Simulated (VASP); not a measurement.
Runs of VASP 6.6.1 on GaF. All rows change the cell; the cell of one of them follows. Symmetry: F-43m, No. 216, cubic system. The conventional cell has a = 5.707 Å, b = 5.707 Å, c = 5.707 Å, α = 90.00°, β = 90.00°, γ = 90.00°. Around Ga (site symmetry -43m) lie 4 F at 2.47 Å. F (site symmetry -43m) is surrounded by 4 Ga at 2.47 Å. The cell was built by a generator and needn't be a form met in nature.

| task | cell | k mesh | cutoff (eV) | smearing | gap on the mesh (eV) | pressure (GPa) | relaxed volume (Å³/atom) |
| --- | --- | --- | --- | --- | --- | --- | --- |
| single point | species swapped into the ZnTe type (F-43m, No. 216) | 6 × 6 × 6 | 520 | gaussian 0.1 eV | (a) | -0.2 | - |
| single point | species swapped into the ZnTe type (F-43m, No. 216) | 8 × 8 × 8 | 520 | gaussian 0.02 eV | (b) | -0.1 | - |
| relaxation of cell and atoms | relaxed from: species swapped into the ZnTe type (F-43m, No. 216) | 8 × 8 × 8 | 600 | gaussian 0.02 eV | 2.24 | 0.0 | 22.91 |
| relaxation of cell and atoms | relaxed from: species swapped into the ZnTe type (F-43m, No. 216) | 6 × 6 × 6 | 600 | gaussian 0.1 eV | 2.24 | -0.1 | 22.89 |

Alike in all rows: level PBE; potentials or basis VASP PAW PBE potentials, release 64 (Ga_d, F); no spin polarisation.

Q: Estimate the missing entries.

A: (a) 2.30; (b) 2.27.

Caveats: the volume moved by over 15 % at a fixed basis, so the end points are rough (some runs).

A k mesh can miss the band edges, and the runs leave out spin-orbit coupling on Ga.

Wall time of the runs with 2 atoms in the input: PBE single point (2 runs), 9.6 to 11 s each; PBE cell relaxation (2 runs), 27 to 30 s each. They ran on one MPI rank of Intel Xeon 6975P-C (Granite Rapids). Launch command: `mpirun -np 1 vasp_std > vasp.out`. This isn't a like-for-like benchmark. The hosts were shared, so the times are rough.
